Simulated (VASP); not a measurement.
Method: PBE GGA, VASP's PBE PAW potentials (set 64) (plane waves; VASP).

The input files of a VASP run:

File KPOINTS:
```
kpoints
0
G
 3 3 1
```

### INCAR
```
# general
SYSTEM   =  Si in layer 4 of a Ge(100) film
PREC     =  Normal
ENCUT    =  450
LREAL    =  Auto
LASPH    =  .True.
SYMPREC  =  1E-4

# electronic loop
EDIFF    =  1E-6
NELM     =  100
NELMIN   =  4
ALGO     =  Normal
LMAXMIX  =  4

# smearing
ISMEAR   =  0
SIGMA    =  0.05

# functional
GGA      =  PE

# output
LWAVE    =  .False.
LCHARG   =  .False.
LORBIT   =  11
LVHAR    =  .True.

# other
LDIPOL   =  .True.
IDIPOL   =  3
DIPOL    =  0.5 0.5 0.5
```

**POSCAR**
```
Si in layer 4 of a Ge(100) film
1
    8.1458700000     0.0000000000     0.0000000000
    0.0000000000     8.1458700000     0.0000000000
    0.0000000000     0.0000000000    31.3220000000
Ge Si H
43 1 16
Direct
  0.9998538811   0.9994374334   0.2720341996
  0.2504388802   0.9995168510   0.3166409055
  0.2517702921   0.2500338977   0.3623296803
  0.0012332396   0.2498474323   0.4079435513
  0.0001254210   0.0000271778   0.4538462183
  0.2489758023   0.0012898671   0.5001824657
  0.2458263201   0.2503231325   0.5467480033
  0.9999519321   0.0040497356   0.6365555462
  0.2482492864   0.0011426599   0.6832342063
  0.2488671359   0.2500698510   0.7286350980
  0.0000059064   0.5004378353   0.2719067717
  0.2503172668   0.5004055807   0.3166215684
  0.2508124935   0.7499873524   0.3626857540
  0.0000295881   0.7498164860   0.4081743870
  0.0000428143   0.4997821294   0.4538888614
  0.2486935287   0.4998305005   0.5003223842
  0.2519960086   0.7508667284   0.5457913937
  0.0016157335   0.7501378243   0.5915124128
  0.9999366408   0.4959361543   0.6365565110
  0.2482899008   0.4990316910   0.6831886514
  0.2465092117   0.7500115062   0.7277304943
  0.4999899546   0.9992308794   0.2716997674
  0.7495616895   0.9993890432   0.3167331426
  0.7503910922   0.2500656065   0.3623918851
  0.5010555484   0.2503807600   0.4083793397
  0.5000497292   0.0010484129   0.4543812176
  0.7511838782   0.0016475494   0.5001623830
  0.7540135085   0.2505041726   0.5468090462
  0.4998796252   0.2500020557   0.5918445429
  0.4999683395   0.0001078141   0.6378479866
  0.7515797305   0.0008763803   0.6832135693
  0.7504965064   0.2499911204   0.7285873049
  0.4999443309   0.5001461237   0.2717146934
  0.7497877557   0.5002650887   0.3166150216
  0.7491757355   0.7497483863   0.3627443394
  0.4998966648   0.7498178535   0.4087687091
  0.4999110895   0.4992530440   0.4545819496
  0.7512888215   0.4997523428   0.5002539818
  0.7518678683   0.7509471665   0.5456494889
  0.5019090759   0.7501410505   0.5918771520
  0.4999792198   0.4998989315   0.6378564620
  0.7515535567   0.4991207982   0.6831879449
  0.7525623731   0.7499327415   0.7279074172
  0.0000124582   0.2500265620   0.5917361997
  0.9996224661   0.1504006923   0.2418040947
  0.9998317382   0.8497575844   0.2413460375
  0.4000049194   0.2499954058   0.7587260888
  0.0991041668   0.2500084386   0.7592429718
  0.9999094709   0.6500857253   0.2412151401
  0.9997635695   0.3493072537   0.2417761799
  0.4003664969   0.7500954729   0.7569154246
  0.0995735046   0.7500961457   0.7592041249
  0.4999195295   0.1498582358   0.2414444998
  0.4999582643   0.8492741151   0.2412508972
  0.8995896469   0.2499803447   0.7593570196
  0.5987977184   0.2498981228   0.7585220924
  0.4998985911   0.6500813962   0.2412456651
  0.4997947077   0.3495306923   0.2414493484
  0.8995781670   0.7498749323   0.7593402899
  0.5983702069   0.7499347305   0.7569645159
```

POTCAR, in this order: Ge Si H (PBE.64 set). Program: vasp_std. Read from the step before: WAVECAR.

The run wrote:

### OSZICAR
```
       N       E                     dE             d eps       ncg     rms          rms(c)
DAV:   1    -0.247322853040E+03   -0.24732E+03   -0.47543E-06  1452   0.133E-02    0.216E-03
DAV:   2    -0.247322852047E+03    0.99281E-06   -0.26931E-06  1204   0.172E-02    0.134E-03
DAV:   3    -0.247322851716E+03    0.33081E-06   -0.39340E-07  1076   0.621E-03    0.656E-04
DAV:   4    -0.247322851716E+03    0.34197E-09   -0.70526E-07   836   0.198E-03
   1 F= -.24732285E+03 E0= -.24732285E+03  d E =-.538226E-12
```

OUTCAR:
```
------------------------ aborting loop because EDIFF is reached ----------------------------------------
  FORCE on cell =-STRESS in cart. coord.  units (eV):
  Direction    XX          YY          ZZ          XY          YZ          ZX
  --------------------------------------------------------------------------------------
  Total       10.2711277     10.2868938     -0.7989151     -0.0228721      0.0182878      0.0530955
  in kB        7.9177954      7.9299492     -0.6158668     -0.0176316      0.0140977      0.0409302
  external PRESSURE =       5.0772926 kB  Pullay stress =       0.0000000 kB
  volume of cell :     2078.38
      direct lattice vectors                 reciprocal lattice vectors
     8.145870000  0.000000000  0.000000000     0.122761596  0.000000000  0.000000000
     0.000000000  8.145870000  0.000000000     0.000000000  0.122761596  0.000000000
     0.000000000  0.000000000 31.322000000     0.000000000  0.000000000  0.031926441
 POSITION                                       TOTAL-FORCE (eV/Angst)
 -----------------------------------------------------------------------------------
      8.14468      8.14129      8.52066         0.004271      0.013092      0.001519
      2.04004      8.14193      9.91783         0.006254     -0.000387      0.009232
      2.05089      2.03674     11.34889        -0.021764      0.000358     -0.019126
      0.01005      2.03522     12.77761        -0.006750      0.004422     -0.009527
      0.00102      0.00022     14.21537        -0.004035      0.010828     -0.013303
      2.02812      0.01051     15.66672         0.002083      0.001704     -0.002229
      2.00247      2.03910     17.12524        -0.006607      0.000752      0.025078
      8.14548      0.03299     19.93819         0.014244      0.014677      0.005295
      2.02221      0.00931     21.40026        -0.001748     -0.008130     -0.022286
      2.02724      2.03704     22.82231        -0.001654     -0.004522     -0.002061
      0.00005      4.07650      8.51666        -0.002559     -0.007354      0.010677
      2.03905      4.07624      9.91722         0.003011     -0.000995      0.006365
      2.04309      6.10930     11.36004        -0.011301     -0.000535     -0.011488
      0.00024      6.10791     12.78484        -0.003571      0.002336      0.002326
      0.00035      4.07116     14.21671         0.002310     -0.000196     -0.005573
      2.02583      4.07155     15.67110        -0.001655     -0.008540      0.000849
      2.05273      6.11646     17.09528        -0.002941     -0.007148     -0.018151
      0.01316      6.11053     18.52735        -0.006466      0.001889      0.011098
      8.14535      4.03983     19.93822         0.014473     -0.007586     -0.007653
      2.02254      4.06505     21.39883        -0.003535      0.006941      0.006207
      2.00803      6.10950     22.79397        -0.002215      0.004346      0.009339
      4.07285      8.13960      8.51018         0.007212      0.011326      0.013330
      6.10583      8.14089      9.92072        -0.012577     -0.008923      0.009476
      6.11259      2.03700     11.35084        -0.009409     -0.006740     -0.009920
      4.08153      2.03957     12.79126        -0.001936      0.009764     -0.000394
      4.07334      0.00854     14.23213         0.001317      0.004104      0.005233
      6.11905      0.01342     15.66609         0.006640      0.015242     -0.008259
      6.14210      2.04057     17.12715         0.009480      0.007961      0.012762
      4.07195      2.03648     18.53775        -0.007990      0.001937     -0.001385
      4.07268      0.00088     19.97867         0.010291     -0.004383      0.006919
      6.12227      0.00714     21.39962         0.009024      0.000698     -0.002329
      6.11345      2.03640     22.82081         0.003080     -0.000158     -0.019545
      4.07248      4.07413      8.51065        -0.000149     -0.003893      0.020800
      6.10767      4.07509      9.91702        -0.004005      0.005788      0.014188
      6.10269      6.10735     11.36188         0.004236     -0.006327     -0.012457
      4.07209      6.10792     12.80345         0.000768      0.001250     -0.003578
      4.07221      4.06685     14.23842         0.002278     -0.014058      0.010046
      6.11990      4.07092     15.66896         0.009318     -0.007859      0.006985
      6.12462      6.11712     17.09083        -0.002280      0.003133      0.000150
      4.08849      6.11055     18.53878         0.000753     -0.004044     -0.011434
      4.07277      4.07211     19.97894         0.007744      0.006370     -0.010254
      6.12206      4.06577     21.39881         0.012556     -0.000879      0.004791
      6.13028      6.10885     22.79952        -0.010910     -0.000569      0.003758
      0.00010      2.03668     18.53436        -0.006801     -0.002888      0.002957
      8.14279      1.22514      7.57379        -0.001074     -0.007254      0.017224
      8.14450      6.92201      7.55944         0.000194      0.014144      0.024309
      3.25839      2.03643     23.76482         0.004643      0.000415     -0.008427
      0.80729      2.03654     23.78101         0.006966      0.000529     -0.023167
      8.14513      5.29551      7.55534         0.000276     -0.015973      0.022297
      8.14394      2.84541      7.57291         0.000228     -0.002331      0.008028
      3.26133      6.11018     23.70810         0.001342     -0.002002     -0.002853
      0.81111      6.11019     23.77979         0.007761     -0.002131     -0.013894
      4.07228      1.22073      7.56252        -0.000702      0.010574      0.001747
      4.07260      6.91808      7.55646         0.000316     -0.012855     -0.002366
      7.32794      2.03631     23.78458         0.002136      0.000127     -0.007764
      4.87773      2.03564     23.75843        -0.001539      0.000579     -0.017126
      4.07211      5.29548      7.55630         0.000896      0.007743     -0.002509
      4.07126      2.84723      7.56268        -0.001555     -0.012160      0.004131
      7.32785      6.10838     23.78406        -0.013844     -0.000915     -0.005516
      4.87425      6.10887     23.70964        -0.004530     -0.001294     -0.002544
 -----------------------------------------------------------------------------------
    total drift:                                0.138269      0.051803      0.186200
  FREE ENERGIE OF THE ION-ELECTRON SYSTEM (eV)
  ---------------------------------------------------
  free  energy   TOTEN  =      -247.3228517156 eV

  energy  without entropy=     -247.3228517156  energy(sigma->0) =     -247.32285172

 total charge

# of ion       s       p       d       tot
------------------------------------------
    1        1.101   1.367   0.081   2.550
    2        1.120   1.241   0.054   2.415
    3        1.127   1.218   0.055   2.400
    4        1.130   1.216   0.055   2.401
    5        1.131   1.215   0.055   2.401
    6        1.131   1.211   0.055   2.397
    7        1.127   1.222   0.055   2.404
    8        1.122   1.227   0.056   2.405
    9        1.120   1.238   0.053   2.411
   10        1.101   1.366   0.081   2.549
   11        1.101   1.368   0.081   2.550
   12        1.120   1.241   0.054   2.415
   13        1.127   1.218   0.055   2.400
   14        1.130   1.218   0.055   2.403
   15        1.131   1.214   0.055   2.400
   16        1.131   1.211   0.054   2.397
   17        1.131   1.214   0.055   2.401
   18        1.130   1.209   0.054   2.393
   19        1.122   1.227   0.056   2.405
   20        1.120   1.238   0.053   2.411
   21        1.101   1.368   0.081   2.550
   22        1.101   1.370   0.081   2.552
   23        1.120   1.240   0.054   2.414
   24        1.127   1.218   0.055   2.400
...
```
(Selected blocks of OUTCAR.)

OUTCAR:
```
 val. band max:       -0.5817388585   @ k =   0.0000   0.0000   0.0000

 cond. band min:      -0.0963803035   @ k =   0.0000   0.0000   0.0000


 Fermi energy:        -0.3354318267

 k-point     1 :       0.0000    0.0000    0.0000
  band No.  band energies     occupation
      1     -12.5464      2.00000
      2     -12.2639      2.00000
      3     -11.8116      2.00000
      4     -11.1710      2.00000
      5     -10.9072      2.00000
      6     -10.8946      2.00000
      7     -10.8331      2.00000
      8     -10.8134      2.00000
      9     -10.8124      2.00000
     10     -10.8089      2.00000
     11     -10.7407      2.00000
     12     -10.7304      2.00000
     13     -10.7215      2.00000
     14     -10.6526      2.00000
     15     -10.3731      2.00000
     16     -10.0935      2.00000
     17     -10.0896      2.00000
     18      -9.4448      2.00000
     19      -9.2680      2.00000
     20      -9.2601      2.00000
     21      -8.9605      2.00000
     22      -8.9539      2.00000
     23      -8.9461      2.00000
     24      -8.9455      2.00000
     25      -8.9169      2.00000
     26      -8.9115      2.00000
     27      -8.9020      2.00000
     28      -8.8767      2.00000
     29      -8.7773      2.00000
     30      -8.3301      2.00000
     31      -7.5882      2.00000
     32      -7.5855      2.00000
     33      -7.4853      2.00000
     34      -7.4058      2.00000
     35      -7.2820      2.00000
     36      -7.2783      2.00000
     37      -7.1419      2.00000
     38      -7.0482      2.00000
     39      -6.9268      2.00000
     40      -6.8899      2.00000
     41      -6.8865      2.00000
     42      -5.9989      2.00000
     43      -5.9911      2.00000
     44      -5.8570      2.00000
     45      -5.8460      2.00000
     46      -5.8313      2.00000
     47      -4.6890      2.00000
     48      -4.6705      2.00000
     49      -4.3616      2.00000
     50      -3.8613      2.00000
     51      -3.8596      2.00000
...
```

The cell is a thin slab with vacuum, built from Ge (diamond).
